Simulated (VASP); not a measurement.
OSZICAR of a VASP run on W:

File OSZICAR:
```
...
     36 T=  1559. E= -.33590549E+03 F= -.33467418E+03 E0= -.33445485E+03  EK= 0.52401E+01 SP= -.68E+01 SK= 0.35E+00
       N       E                     dE             d eps       ncg     rms          rms(c)
DAV:   1    -0.334555348266E+03    0.11883E+00   -0.20600E-01   726   0.771E+00    0.909E-02
RMM:   2    -0.334565265731E+03   -0.99175E-02   -0.10080E-01   580   0.701E-01    0.841E-02
RMM:   3    -0.334566586327E+03   -0.13206E-02   -0.10090E-02   619   0.217E-01    0.851E-02
RMM:   4    -0.334566671390E+03   -0.85063E-04   -0.10207E-03   578   0.721E-02    0.780E-02
RMM:   5    -0.334566649522E+03    0.21867E-04   -0.27200E-04   473   0.377E-02    0.592E-02
RMM:   6    -0.334566619976E+03    0.29547E-04   -0.10740E-04   454   0.255E-02    0.350E-02
RMM:   7    -0.334566610806E+03    0.91695E-05   -0.67619E-05   453   0.211E-02
     37 T=  1634. E= -.33590858E+03 F= -.33456661E+03 E0= -.33435462E+03  EK= 0.54931E+01 SP= -.70E+01 SK= 0.16E+00
       N       E                     dE             d eps       ncg     rms          rms(c)
DAV:   1    -0.334439646485E+03    0.12697E+00   -0.18597E-01   710   0.774E+00    0.201E-01
RMM:   2    -0.334448638519E+03   -0.89920E-02   -0.97923E-02   564   0.691E-01    0.338E-02
RMM:   3    -0.334450063154E+03   -0.14246E-02   -0.10778E-02   617   0.217E-01    0.463E-02
RMM:   4    -0.334450165630E+03   -0.10248E-03   -0.12047E-03   576   0.709E-02    0.349E-02
RMM:   5    -0.334450173704E+03   -0.80739E-05   -0.28975E-04   508   0.355E-02    0.200E-02
RMM:   6    -0.334450177110E+03   -0.34068E-05   -0.87479E-05   355   0.177E-02
     38 T=  1668. E= -.33591034E+03 F= -.33445018E+03 E0= -.33424546E+03  EK= 0.56072E+01 SP= -.71E+01 SK= 0.43E-01
       N       E                     dE             d eps       ncg     rms          rms(c)
DAV:   1    -0.334315688832E+03    0.13448E+00   -0.12785E-01   718   0.786E+00    0.810E-02
RMM:   2    -0.334323270221E+03   -0.75814E-02   -0.77242E-02   585   0.590E-01    0.585E-02
RMM:   3    -0.334324280842E+03   -0.10106E-02   -0.80964E-03   616   0.186E-01    0.602E-02
RMM:   4    -0.334324354509E+03   -0.73667E-04   -0.85687E-04   562   0.618E-02    0.549E-02
RMM:   5    -0.334324352792E+03    0.17169E-05   -0.25228E-04   426   0.313E-02    0.426E-02
RMM:   6    -0.334324337644E+03    0.15147E-04   -0.77370E-05   370   0.189E-02    0.271E-02
RMM:   7    -0.334324330876E+03    0.67687E-05   -0.40063E-05   297   0.141E-02
     39 T=  1656. E= -.33591056E+03 F= -.33432433E+03 E0= -.33412666E+03  EK= 0.55642E+01 SP= -.72E+01 SK= 0.85E-04
       N       E                     dE             d eps       ncg     rms          rms(c)
DAV:   1    -0.334180057553E+03    0.14428E+00   -0.13554E-01   726   0.770E+00    0.125E-01
RMM:   2    -0.334188654226E+03   -0.85967E-02   -0.89646E-02   581   0.629E-01    0.402E-02
RMM:   3    -0.334189820391E+03   -0.11662E-02   -0.93001E-03   620   0.200E-01    0.445E-02
RMM:   4    -0.334189904142E+03   -0.83751E-04   -0.95898E-04   570   0.657E-02    0.365E-02
RMM:   5    -0.334189913570E+03   -0.94281E-05   -0.26027E-04   446   0.323E-02    0.236E-02
RMM:   6    -0.334189914703E+03   -0.11333E-05   -0.61629E-05   332   0.153E-02
     40 T=  1597. E= -.33590914E+03 F= -.33418991E+03 E0= -.33399897E+03  EK= 0.53669E+01 SP= -.71E+01 SK= 0.33E-01
       N       E                     dE             d eps       ncg     rms          rms(c)
DAV:   1    -0.334041061548E+03    0.14885E+00   -0.13134E-01   718   0.754E+00    0.893E-02
RMM:   2    -0.334048512940E+03   -0.74514E-02   -0.76435E-02   582   0.595E-01    0.510E-02
RMM:   3    -0.334049474203E+03   -0.96126E-03   -0.75513E-03   617   0.188E-01    0.548E-02
RMM:   4    -0.334049537223E+03   -0.63020E-04   -0.75197E-04   571   0.626E-02    0.484E-02
RMM:   5    -0.334049533502E+03    0.37208E-05   -0.19985E-04   422   0.313E-02    0.356E-02
RMM:   6    -0.334049524006E+03    0.94959E-05   -0.51675E-05   348   0.172E-02
     41 T=  1499. E= -.33590677E+03 F= -.33404952E+03 E0= -.33386486E+03  EK= 0.50389E+01 SP= -.70E+01 SK= 0.13E+00
       N       E                     dE             d eps       ncg     rms          rms(c)
DAV:   1    -0.333900094643E+03    0.14944E+00   -0.87627E-02   728   0.721E+00    0.734E-02
RMM:   2    -0.333905747907E+03   -0.56533E-02   -0.57943E-02   588   0.506E-01    0.394E-02
RMM:   3    -0.333906468436E+03   -0.72053E-03   -0.57791E-03   623   0.162E-01    0.394E-02
RMM:   4    -0.333906521301E+03   -0.52865E-04   -0.58728E-04   547   0.544E-02    0.335E-02
RMM:   5    -0.333906525956E+03   -0.46551E-05   -0.14714E-04   406   0.264E-02    0.245E-02
RMM:   6    -0.333906524484E+03    0.14720E-05   -0.33789E-05   309   0.131E-02
     42 T=  1374. E= -.33590413E+03 F= -.33390652E+03 E0= -.33372764E+03  EK= 0.46176E+01 SP= -.69E+01 SK= 0.25E+00
       N       E                     dE             d eps       ncg     rms          rms(c)
DAV:   1    -0.333758623688E+03    0.14790E+00   -0.10492E-01   710   0.687E+00    0.905E-02
RMM:   2    -0.333764126109E+03   -0.55024E-02   -0.56962E-02   577   0.514E-01    0.396E-02
RMM:   3    -0.333764866802E+03   -0.74069E-03   -0.57833E-03   617   0.162E-01    0.428E-02
RMM:   4    -0.333764916225E+03   -0.49423E-04   -0.58243E-04   563   0.538E-02    0.361E-02
RMM:   5    -0.333764918353E+03   -0.21276E-05   -0.14737E-04   406   0.265E-02    0.264E-02
RMM:   6    -0.333764915859E+03    0.24943E-05   -0.38244E-05   313   0.134E-02
     43 T=  1234. E= -.33590195E+03 F= -.33376492E+03 E0= -.33359129E+03  EK= 0.41457E+01 SP= -.67E+01 SK= 0.38E+00
       N       E                     dE             d eps       ncg     rms          rms(c)
DAV:   1    -0.333622998533E+03    0.14192E+00   -0.70827E-02   744   0.649E+00    0.598E-02
RMM:   2    -0.333627957486E+03   -0.49590E-02   -0.50612E-02   591   0.453E-01    0.381E-02
RMM:   3    -0.333628555949E+03   -0.59846E-03   -0.49693E-03   615   0.147E-01    0.324E-02
RMM:   4    -0.333628605146E+03   -0.49196E-04   -0.53973E-04   530   0.490E-02    0.284E-02
RMM:   5    -0.333628611026E+03   -0.58804E-05   -0.12820E-04   395   0.231E-02    0.213E-02
RMM:   6    -0.333628609496E+03    0.15305E-05   -0.30953E-05   303   0.120E-02
     44 T=  1090. E= -.33590050E+03 F= -.33362861E+03 E0= -.33345969E+03  EK= 0.36626E+01 SP= -.64E+01 SK= 0.49E+00
       N       E                     dE             d eps       ncg     rms          rms(c)
DAV:   1    -0.333496452378E+03    0.13216E+00   -0.74058E-02   720   0.607E+00    0.860E-02
RMM:   2    -0.333500907030E+03   -0.44547E-02   -0.46277E-02   581   0.466E-01    0.403E-02
RMM:   3    -0.333501489730E+03   -0.58270E-03   -0.46634E-03   615   0.147E-01    0.390E-02
RMM:   4    -0.333501530516E+03   -0.40786E-04   -0.49222E-04   547   0.496E-02    0.334E-02
RMM:   5    -0.333501532174E+03   -0.16580E-05   -0.12122E-04   401   0.242E-02    0.247E-02
RMM:   6    -0.333501529191E+03    0.29832E-05   -0.30607E-05   297   0.126E-02
     45 T=   952. E= -.33589992E+03 F= -.33350153E+03 E0= -.33333679E+03  EK= 0.31997E+01 SP= -.62E+01 SK= 0.56E+00
       N       E                     dE             d eps       ncg     rms          rms(c)
DAV:   1    -0.333383730935E+03    0.11780E+00   -0.51448E-02   726   0.566E+00    0.554E-02
RMM:   2    -0.333386507978E+03   -0.27770E-02   -0.28536E-02   588   0.358E-01    0.310E-02
RMM:   3    -0.333386880383E+03   -0.37241E-03   -0.29270E-03   614   0.114E-01    0.276E-02
RMM:   4    -0.333386906175E+03   -0.25792E-04   -0.28651E-04   493   0.380E-02    0.242E-02
RMM:   5    -0.333386909377E+03   -0.32020E-05   -0.76366E-05   368   0.185E-02
     46 T=   827. E= -.33590012E+03 F= -.33338691E+03 E0= -.33322586E+03  EK= 0.27781E+01 SP= -.59E+01 SK= 0.59E+00
       N       E                     dE             d eps       ncg     rms          rms(c)
DAV:   1    -0.333283700288E+03    0.10321E+00   -0.69291E-02   718   0.529E+00    0.583E-02
RMM:   2    -0.333286891492E+03   -0.31912E-02   -0.32862E-02   576   0.394E-01    0.395E-02
RMM:   3    -0.333287322035E+03   -0.43054E-03   -0.33779E-03   611   0.124E-01    0.382E-02
RMM:   4    -0.333287351631E+03   -0.29596E-04   -0.35635E-04   508   0.420E-02    0.331E-02
RMM:   5    -0.333287351310E+03    0.32109E-06   -0.99033E-05   383   0.214E-02
     47 T=   717. E= -.33590087E+03 F= -.33328735E+03 E0= -.33312957E+03  EK= 0.24096E+01 SP= -.56E+01 SK= 0.58E+00
       N       E                     dE             d eps       ncg     rms          rms(c)
DAV:   1    -0.333202312065E+03    0.85040E-01   -0.51645E-02   718   0.492E+00    0.417E-02
RMM:   2    -0.333204526460E+03   -0.22144E-02   -0.22731E-02   579   0.320E-01    0.315E-02
RMM:   3    -0.333204833169E+03   -0.30671E-03   -0.23978E-03   607   0.103E-01    0.298E-02
RMM:   4    -0.333204854676E+03   -0.21507E-04   -0.24825E-04   474   0.347E-02    0.262E-02
RMM:   5    -0.333204855399E+03   -0.72333E-06   -0.65261E-05   358   0.175E-02
     48 T=   624. E= -.33590193E+03 F= -.33320486E+03 E0= -.33304999E+03  EK= 0.20987E+01 SP= -.53E+01 SK= 0.54E+00
       N       E                     dE             d eps       ncg     rms          rms(c)
DAV:   1    -0.333138329759E+03    0.66525E-01   -0.23138E-02   696   0.460E+00    0.465E-02
RMM:   2    -0.333140331150E+03   -0.20014E-02   -0.20664E-02   589   0.288E-01    0.244E-02
RMM:   3    -0.333140569536E+03   -0.23839E-03   -0.20105E-03   600   0.946E-02    0.202E-02
RMM:   4    -0.333140588833E+03   -0.19297E-04   -0.21713E-04   466   0.316E-02    0.172E-02
RMM:   5    -0.333140590636E+03   -0.18032E-05   -0.48591E-05   354   0.151E-02
     49 T=   549. E= -.33590295E+03 F= -.33314059E+03 E0= -.33298837E+03  EK= 0.18453E+01 SP= -.51E+01 SK= 0.47E+00
       N       E                     dE             d eps       ncg     rms          rms(c)
DAV:   1    -0.333093833814E+03    0.46755E-01   -0.18505E-02   728   0.432E+00    0.453E-02
RMM:   2    -0.333095225946E+03   -0.13921E-02   -0.14461E-02   591   0.243E-01    0.184E-02
RMM:   3    -0.333095401916E+03   -0.17597E-03   -0.14928E-03   595   0.798E-02    0.137E-02
RMM:   4    -0.333095417095E+03   -0.15179E-04   -0.16700E-04   432   0.272E-02    0.113E-02
RMM:   5    -0.333095420265E+03   -0.31699E-05   -0.44629E-05   325   0.132E-02
     50 T=   490. E= -.33590389E+03 F= -.33309542E+03 E0= -.33294565E+03  EK= 0.16460E+01 SP= -.48E+01 SK= 0.38E+00
```

Q: Which electronic solver shows in the log?

A: It is blocked Davidson (ALGO = Normal, or the opening steps of other solvers) and then RMM-DIIS (ALGO = Fast or VeryFast). The INCAR had ALGO = Fast.

Q: Can the final energy be trusted as converged?

A: Only as far as the electronic loop goes, which met EDIFF at the last step. This is molecular dynamics of 50 steps with a thermostat set to 800 K, so the last energy is one snapshot, and the temperature still swings widely. The cell of 27 atoms was also run at the Γ point alone, which is too coarse for a metal's energy. The settings were EDIFF = 1E-5, NELM = 100 (PBE GGA, plane waves, VASP's PBE PAW potentials (set 64)).

The cell is a supercell, built from W (bcc). Its lattice is the typed one, not relaxed at this level.
